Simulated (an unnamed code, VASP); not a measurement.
# Si27C26 (V_C): VASP beside the unnamed code, part 2 of 2

Aim: how closely do two programs agree when they are given the same cell, functional and k mesh? Of the first pair: The structure shown is the start of the unnamed-code relaxation below; VASP solves that cell, so the two are compared at the walk's first step.

VASP 6.6.1 and the unnamed code.

So far: The starting structure; the unnamed code: relaxation, r2SCAN.

**3. VASP: single point, r2SCAN, start cell, pair 1**

Level of this step: r2SCAN; plane waves and PAW (Si, C) (VASP).

The same cell, functional and mesh now go to VASP, with its own data sets.

Lines of VASP's logs that name or quote its potential files are left out.

File INCAR:

```
SYSTEM = Si27C26
PREC = Accurate
ENCUT = 580
EDIFF = 1E-06
NELM = 120
ISMEAR = 0
SIGMA = 0.01
LREAL = Auto
ALGO = Normal
METAGGA = R2SCAN
LASPH = .TRUE.
NBANDS = 144
LORBIT = 11
LWAVE = .FALSE.
LCHARG = .FALSE.
ISIF = 2
ISYM = 0
GGA_COMPAT = .FALSE.
EFERMI = MIDGAP
LMIXTAU = .TRUE.
KPAR = 4
```

File POSCAR:

```
Si27C26
1.0
    0.0000000000      6.5348887282      6.5348887282
    6.5348887282      0.0000000000      6.5348887282
    6.5348887282      6.5348887282      0.0000000000
Si C
27 26
Direct
    0.0012716360      0.0047546334      0.9998293774
    0.0017129595      0.9934638520      0.3365368702
    0.9992165131      0.0043771212      0.6608504260
    0.0046566975      0.3283560117      0.9977075356
    0.9993606624      0.3285122501      0.3392244447
    0.9949182761      0.3322747472      0.6672123553
    0.9994752780      0.6725790113      0.9952089467
    0.0001927347      0.6680073191      0.3378359742
    0.9998899752      0.6721536024      0.6613355146
    0.3360073279      0.9965467660      0.9959645067
    0.3374679496      0.9990081698      0.3275473522
    0.3394933093      0.9960905226      0.6667204571
    0.3316701462      0.3339927565      0.9952656424
    0.3377897607      0.3351017272      0.3330652733
    0.3297318577      0.3305955296      0.6668378271
    0.3281653429      0.6690797934      0.9980446492
    0.3309549083      0.6627403587      0.3394516100
    0.3326698572      0.6725775576      0.6618756156
    0.6652517251      0.9960343625      0.9990613459
    0.6614276355      0.0025080764      0.3314526215
    0.6676436557      0.0021795321      0.6601968571
    0.6724278228      0.3291849471      0.0010430170
    0.6685647119      0.3381465381      0.3321283790
    0.6633530700      0.3295505998      0.6682057923
    0.6710124965      0.6614536497      0.9979734927
    0.6620507525      0.6662696461      0.3323389411
    0.6672002663      0.6635823011      0.6631728068
    0.0772394177      0.0854023723      0.0874700433
    0.0829793777      0.0887041883      0.4170724420
    0.0822274139      0.0820281756      0.7460719230
    0.0895956342      0.4166161986      0.0801084030
    0.0838663859      0.4102789828      0.4199922316
    0.0851436074      0.4117548304      0.7551790406
    0.0879088419      0.7466804261      0.0862968787
    0.0810518774      0.7463568552      0.4229840958
    0.0886982968      0.7493351002      0.7446274454
    0.4224238720      0.0841466508      0.0787932314
    0.4203923914      0.0780428744      0.4146698762
    0.4109224520      0.0882624822      0.7510847857
    0.4221781907      0.4142900687      0.0787991229
    0.4131928044      0.4221894381      0.7516094312
    0.4126113867      0.7505615939      0.0893038159
    0.4114767844      0.7478630782      0.4200146497
    0.4214661664      0.7441273604      0.7510070491
    0.7434934552      0.0858404823      0.0863134819
    0.7482078431      0.0789866548      0.4227019181
    0.7558270241      0.0784170200      0.7495113848
    0.7442953051      0.4162407522      0.0882726583
    0.7455400088      0.4210189514      0.4198591765
    0.7486956096      0.4149358333      0.7564793688
    0.7531508499      0.7543597458      0.0804152943
    0.7537648619      0.7448500965      0.4144534992
    0.7472870164      0.7462071204      0.7560486040
```

File KPOINTS:

```
Points of the shifted mesh
8
Reciprocal
 0.2500000000  0.2500000000  0.2500000000 1
 0.2500000000  0.2500000000  0.7500000000 1
 0.2500000000  0.7500000000  0.2500000000 1
 0.2500000000  0.7500000000  0.7500000000 1
 0.7500000000  0.2500000000  0.2500000000 1
 0.7500000000  0.2500000000  0.7500000000 1
 0.7500000000  0.7500000000  0.2500000000 1
 0.7500000000  0.7500000000  0.7500000000 1
```

Potentials, in the order of the species: Si and C (PBE family, release 64).

Launch:

```console
mpirun -np 8 vasp_std
```

Numbers of over 12 decimals in the logs are rounded to 6 here.

Output:

```text
[banner, memory and clock lines left out]
running    8 mpi-ranks, on    1 nodes
[...]
|                                                                             |
|           W    W    AA    RRRRR   N    N  II  N    N   GGGG   !!!           |
|           W    W   A  A   R    R  NN   N  II  NN   N  G    G  !!!           |
|           W    W  A    A  R    R  N N  N  II  N N  N  G       !!!           |
|           W WW W  AAAAAA  RRRRR   N  N N  II  N  N N  G  GGG   !            |
|           WW  WW  A    A  R   R   N   NN  II  N   NN  G    G                |
|           W    W  A    A  R    R  N    N  II  N    N   GGGG   !!!           |
|                                                                             |
|     For optimal performance we recommend to set                             |
|       NCORE = 2 up to number-of-cores-per-socket                            |
|     NCORE specifies how many cores store one orbital (NPAR=cpu/NCORE).      |
|     This setting can greatly improve the performance of VASP for DFT.       |
[...]
|               ----> ADVICE to this user running VASP <----                  |
|                                                                             |
|     You enforced a specific xc type in the INCAR file but a different       |
|     [... a line on the potential file left out ...]
|     I HOPE YOU KNOW WHAT YOU ARE DOING!                                     |
|                                                                             |

 LDA part: xc-table for (None), standard interpolation
 POSCAR, INCAR and KPOINTS ok, starting setup
[...]
entering main loop
       N       E                     dE             d eps       ncg     rms          rms(c)
DAV:   1     0.596658406243E+03    0.59666E+03   -0.10674E+05  2304   0.150E+03
DAV:   2    -0.503680663523E+03   -0.11003E+04   -0.10408E+04  2792   0.253E+02
DAV:   3    -0.583061385826E+03   -0.79381E+02   -0.78481E+02  2792   0.631E+01
DAV:   4    -0.584829328657E+03   -0.17679E+01   -0.17595E+01  2808   0.103E+01
[...]
DAV:  20    -0.505001870972E+03   -0.93279E-04   -0.59316E-05  2752   0.234E-02    0.222E-02
DAV:  21    -0.505001872190E+03   -0.12185E-05   -0.10551E-05  2680   0.101E-02    0.133E-02
DAV:  22    -0.505001871473E+03    0.71700E-06   -0.15139E-06  1480   0.389E-03
   1 F= -.50500187E+03 E0= -.50500100E+03  d E =-.174973E-02
```

Hardware: 8 MPI ranks of Intel Xeon Platinum 8259CL at 2.50GHz (Skylake/Cascade Lake), shared host.

Parts of OUTCAR (step 3):

```text
  Total       -0.6388411      0.0661767      1.8973084     -0.7986483     -4.1002433     -4.7966544
  in kB       -1.8338292      0.1899640      5.4463297     -2.2925646    -11.7699774    -13.7690642
  external PRESSURE =       1.2674882 kB  Pullay stress =       0.0000000 kB

 POSITION                                       TOTAL-FORCE (eV/Angst)
 -----------------------------------------------------------------------------------
      6.56484      6.54208      0.03938        -0.811187     -0.603969     -1.374101
      8.69141      2.21042      6.50337         1.020485     -0.534640      0.832047
      4.34719     10.84835      6.55837        -0.266812      1.329802     -0.412088
      8.66568      6.55034      2.17620         1.837538      0.302405      0.206331
      4.36359      8.74750      8.67750        -0.230971     -1.413817      1.490341
      6.53154     10.86184      8.67306         0.041713      1.015917      0.520350
     10.89881     13.03504     10.92669        -0.447512      1.154326     -0.126055
      6.57307      2.20898      4.36661        -1.624499     -0.453849     -0.820640
      8.71420     10.85592     10.92662         0.640688      1.689568     -1.818707
     13.02084      8.70429      8.70809         1.693381      0.412255     -0.195158
      8.66889      4.34580      8.73372         0.710800     -0.379386     -0.280900
     10.86628      6.57550      8.72789         0.058795     -1.107472     -0.659963
      8.68656      8.67138      4.35003         0.529478      1.244866      0.242882
      4.36640      4.38396      4.39727        -0.660138     -0.365577     -0.707888
[...]
-----------------------------------------------------------------------------------
    total drift:                               -0.001627     -0.004368      0.009143

  FREE ENERGIE OF THE ION-ELECTRON SYSTEM (eV)
  ---------------------------------------------------
  free  energy   TOTEN  =      -505.0018714734 eV

  energy  without entropy=     -505.0001217478  energy(sigma->0) =     -505.00099661

[... 1 further part left out ...]
```

The run ends at a pressure of 0.13 GPa, with forces up to 2.6 eV/Å.

**4. Differences**

Known differences besides the potentials themselves: VASP keeps PBE cores, the unnamed code makes them for the functional; fixed occupations in the unnamed code, narrow Gaussian smearing in VASP; the cutoff is 500 eV in the unnamed code and 580 eV in VASP (PREC = Accurate, projectors in real space). Total energies have different zeros and are not compared.

Forces on 10 of the 53 atoms, those with the largest forces and the largest differences (eV/Å; atoms numbered as in POSCAR):

```csv
atom,"unnamed code x, y, z","VASP x, y, z"
Si5,"-0.166, -1.400, 1.538","-0.231, -1.414, 1.490"
Si8,"-1.648, -0.425, -0.847","-1.624, -0.454, -0.821"
Si9,"0.583, 1.751, -1.815","0.641, 1.690, -1.819"
Si15,"0.828, -0.023, 1.080","0.901, 0.066, 0.827"
Si16,"-0.532, 1.970, 0.357","-0.526, 1.917, 0.369"
Si17,"-0.701, -0.180, 0.132","-0.606, -0.431, 0.228"
Si21,"1.126, 1.362, -1.300","1.069, 1.410, -1.296"
Si23,"-0.283, 0.376, -1.057","-0.580, 0.337, -1.082"
C29,"-1.880, 0.015, -0.848","-1.879, -0.005, -0.822"
C33,"-0.248, -2.078, 0.182","-0.255, -2.080, 0.192"
```

The forces differ by 51 meV/Å r.m.s., which is 5.8 % of the r.m.s. force of 0.872 eV/Å (both taken over all components).

**5. The unnamed code: relaxation, r2SCAN**

This run makes the geometry at which the two programs are then compared.

The structure compared here is the end of the unnamed-code relaxation.

This is the run of step 2 again, met here at its other cell.

**6. VASP: single point, r2SCAN, relaxed atoms in a fixed cell, pair 2**

The same cell, functional and mesh now go to VASP, with its own data sets.

INCAR is that of step 3.

File POSCAR:

```
Si27C26
1.0
    0.0000000000      6.5348887300      6.5348887300
    6.5348887300      0.0000000000      6.5348887300
    6.5348887300      6.5348887300      0.0000000000
Si C
27 26
Direct
    0.9992816559      0.9985238657      0.0013379049
    0.0007277719      0.9999987744      0.3325976887
    0.9993154167      0.9985369950      0.6669067506
    0.0004884204      0.3322346554      0.0003709909
    0.0003116557      0.3322685123      0.3329987622
    0.9937983478      0.3318004048      0.6701795015
    0.0013307418      0.6662581158      0.9992725278
    0.0030486474      0.6648005019      0.3340537114
    0.0031451551      0.6648733434      0.6641872144
    0.3329928253      0.9997260672      0.0003819230
    0.3330407054      0.9995397560      0.3330141873
    0.3325683181      0.9930178169      0.6701761518
    0.3325940469      0.3318270110      0.0006935046
    0.3234741418      0.3226763001      0.3579460605
    0.3242146498      0.3234993040      0.6601407774
    0.3339591187      0.6635063891      0.0031870423
    0.3580770787      0.6602031950      0.3242736569
    0.3340492293      0.6636045937      0.6654637184
    0.6670213926      0.0005542286      0.9992892447
    0.6655767293      0.0022681265      0.3340498764
    0.6656283017      0.0023846534      0.6641822645
    0.6643000369      0.3331638698      0.0031940700
    0.6609286297      0.3573382121      0.3242630275
    0.6643555373      0.3333009541      0.6654678733
    0.6702787799      0.6695048083      0.9938411782
    0.6702733297      0.6695072107      0.3326764348
    0.6667402210      0.6659711824      0.6667813371
    0.0832393705      0.0824883458      0.0836161209
    0.0832114539      0.0824375060      0.4166736630
    0.0820230786      0.0812528366      0.7514454012
    0.0837450908      0.4160651744      0.0831328950
    0.0770855298      0.4155159575      0.4208395851
    0.0774369742      0.4157300822      0.7521222768
    0.0842305559      0.7484696895      0.0842619392
    0.0952116672      0.7420774785      0.4144299290
    0.0842785905      0.7485074460      0.7492314213
    0.4168237794      0.0829766911      0.0831529976
    0.4163121795      0.0762695106      0.4208495812
    0.4164729529      0.0767176758      0.7520935839
    0.4144533872      0.4136752129      0.0954163742
    0.4146170428      0.4138445710      0.7423759663
    0.4209269069      0.7515805541      0.0773397190
    0.4209377508      0.7517817329      0.4163741679
    0.4167523417      0.7435738802      0.7530130818
    0.7492355097      0.0834599444      0.0842594070
    0.7428220797      0.0944707494      0.4144340570
    0.7492778789      0.0835034608      0.7492371964
    0.7523441538      0.4201561259      0.0773342014
    0.7525479934      0.4201611079      0.4163641069
    0.7443449825      0.4159844994      0.7530017407
    0.7514582471      0.7506822771      0.0821095899
    0.7529318263      0.7521441381      0.4168127111
    0.7529717786      0.7522031022      0.7443784971
```

KPOINTS is that of step 3.

Launch:

```console
mpirun -np 8 vasp_std
```

Output:

```text
[banner, memory and clock lines left out]
running    8 mpi-ranks, on    1 nodes
[...]
[... a notice as in an earlier step ...]

 [... a notice as in an earlier step ...]

 LDA part: xc-table for (None), standard interpolation
 POSCAR, INCAR and KPOINTS ok, starting setup
[...]
entering main loop
       N       E                     dE             d eps       ncg     rms          rms(c)
DAV:   1     0.593869134602E+03    0.59387E+03   -0.10672E+05  2304   0.150E+03
DAV:   2    -0.504286598267E+03   -0.10982E+04   -0.10382E+04  2776   0.252E+02
DAV:   3    -0.584348845457E+03   -0.80062E+02   -0.79141E+02  2768   0.630E+01
DAV:   4    -0.586179954023E+03   -0.18311E+01   -0.18226E+01  2792   0.104E+01
[...]
DAV:  21    -0.506886610742E+03   -0.50381E-04   -0.34366E-05  2640   0.182E-02    0.943E-03
DAV:  22    -0.506886614687E+03   -0.39442E-05   -0.25177E-06  1664   0.585E-03    0.404E-03
DAV:  23    -0.506886615613E+03   -0.92628E-06   -0.84453E-07  1344   0.276E-03
   1 F= -.50688662E+03 E0= -.50688662E+03  d E =0.000000E+00
```

Hardware: 8 MPI ranks of Intel Xeon Platinum 8259CL at 2.50GHz (Skylake/Cascade Lake), shared host.

Parts of OUTCAR (step 6):

```text
  Total       -8.5642466     -8.5636454      8.4899431     -0.5731313      0.1583411      0.1559144
  in kB      -24.5841478    -24.5824221     24.3708556     -1.6452053      0.4545270      0.4475610
  external PRESSURE =      -8.2652381 kB  Pullay stress =       0.0000000 kB

 POSITION                                       TOTAL-FORCE (eV/Angst)
 -----------------------------------------------------------------------------------
      6.53399      6.53894     13.05544         0.001542      0.004606      0.005904
      8.70837      2.17824      6.53964        -0.005789     -0.002634     -0.003439
     10.88349     10.88858     13.05574        -0.000479     -0.002222      0.003069
      2.17354      0.00562      2.17431        -0.002565     -0.009150     -0.005606
      4.34745      2.17815      2.17337         0.014932     -0.001355     -0.000996
      6.54783     10.87391      8.66264         0.005025     -0.008808     -0.003013
     10.88406      6.53883      4.36262        -0.004952      0.004078     -0.002669
      6.52740      2.20293      4.36432        -0.007147      0.000298     -0.010965
      8.68526      4.36094      4.36543         0.002619     -0.003518     -0.012385
      6.53559      2.17857      8.70917        -0.010110     -0.006327     -0.004679
      8.70809      4.35259      8.70827        -0.002132      0.011646     -0.002528
     10.86879      6.55282      8.66256        -0.006135      0.006983     -0.002441
      2.17298      2.17800      4.34192         0.007141      0.006294     -0.000511
      4.44779      4.45301      4.22252        -0.007748     -0.007563     -0.012093
[...]
-----------------------------------------------------------------------------------
    total drift:                               -0.005595      0.008216      0.009953

  FREE ENERGIE OF THE ION-ELECTRON SYSTEM (eV)
  ---------------------------------------------------
  free  energy   TOTEN  =      -506.8866156130 eV

  energy  without entropy=     -506.8866156130  energy(sigma->0) =     -506.88661561

[... 1 further part left out ...]
```

The run ends at a pressure of -0.83 GPa, with forces up to 0.021 eV/Å.

**7. Differences**

Both answers:

```csv
quantity,unnamed code,VASP,difference
gap on the k mesh (eV),0.444,0.455,-0.011
```

The largest component of a force difference here is 16 meV/Å. A gap on the mesh is an upper bound, since the band edges may lie between its points.

**8. Outcome**

| Item | Value |
| --- | --- |
| r.m.s. force difference (single point, r2SCAN, start cell, pair 1) | 5.8 % of the r.m.s. force |
| difference in gap on the k mesh (single point, r2SCAN, relaxed atoms in a fixed cell, pair 2) | -0.011 eV |

**Reading.** The r.m.s. force difference is 5.8 % of the r.m.s. force (single point, r2SCAN, start cell, pair 1), beyond the 3 % picked in this series as the mark of a large difference. What causes the difference of the single point, r2SCAN, start cell, pair 1 pair stays open here. Such differences can come from data sets, numerical settings and the points named under the comparisons, not from the functional's error against experiment.

[Lines on the potential files, build, host, timing and source positions are cut from VASP's logs without a mark.]

[Logs are printed without paths, hosts, clocks, repeated set-up lines and the standing remarks that a program may print on its own settings, such as how far it seeks lower states.]

[Hosts, paths, dates, database ids (printed as entryN), source tags and the programs' standing remarks are cut or masked in the printed files.]

[VASP runs that did not converge can be left out without a line of their own.]
